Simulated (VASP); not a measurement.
OSZICAR of a VASP run on KNbO$_{3}$ (space group P4mm):

File OSZICAR:
```
       N       E                     dE             d eps       ncg     rms          rms(c)
DAV:   1     0.399430478223E+03    0.39943E+03   -0.22746E+04   864   0.169E+03
DAV:   2    -0.212725354454E+02   -0.42070E+03   -0.41515E+03  1144   0.538E+02
DAV:   3    -0.478772657116E+02   -0.26605E+02   -0.26547E+02  1376   0.125E+02
DAV:   4    -0.487062895687E+02   -0.82902E+00   -0.82842E+00  1408   0.198E+01
DAV:   5    -0.487215875338E+02   -0.15298E-01   -0.15297E-01  1320   0.222E+00    0.197E+01
DAV:   6    -0.394189132689E+02    0.93027E+01   -0.58416E+01  1296   0.531E+01    0.875E+00
DAV:   7    -0.391430600605E+02    0.27585E+00   -0.50473E+00  1264   0.159E+01    0.438E+00
DAV:   8    -0.391344785089E+02    0.85816E-02   -0.58205E-01  1536   0.674E+00    0.141E+00
DAV:   9    -0.391183753289E+02    0.16103E-01   -0.11983E-01  1296   0.283E+00    0.600E-01
DAV:  10    -0.391194501227E+02   -0.10748E-02   -0.16254E-02  1176   0.102E+00    0.116E-01
DAV:  11    -0.391196428733E+02   -0.19275E-03   -0.13296E-03  1472   0.301E-01    0.624E-02
DAV:  12    -0.391196730022E+02   -0.30129E-04   -0.22962E-04  1152   0.101E-01    0.270E-02
DAV:  13    -0.391196836518E+02   -0.10650E-04   -0.85361E-05  1240   0.861E-02    0.962E-03
DAV:  14    -0.391196842706E+02   -0.61886E-06   -0.72070E-06  1272   0.213E-02
   1 F= -.39119684E+02 E0= -.39119684E+02  d E =-.501390E-21
```

Q: Which electronic solver shows in the log?

A: It is blocked Davidson (ALGO = Normal, or the opening steps of other solvers). The INCAR had ALGO = Normal.

Q: Can the final energy be trusted as converged?

A: The run converged. It stopped with EDIFF = 1E-6, NELM = 100 (PW91 GGA, plane waves, VASP's PBE PAW potentials (set 64)).

The structure comes from a computed database's KNbO3 entry (P4mm); how it stands against other phases isn't given here. The cell was not relaxed at this level. The run is one of a series of settings (GGA = 91 against the base run), some of them coarse on purpose.
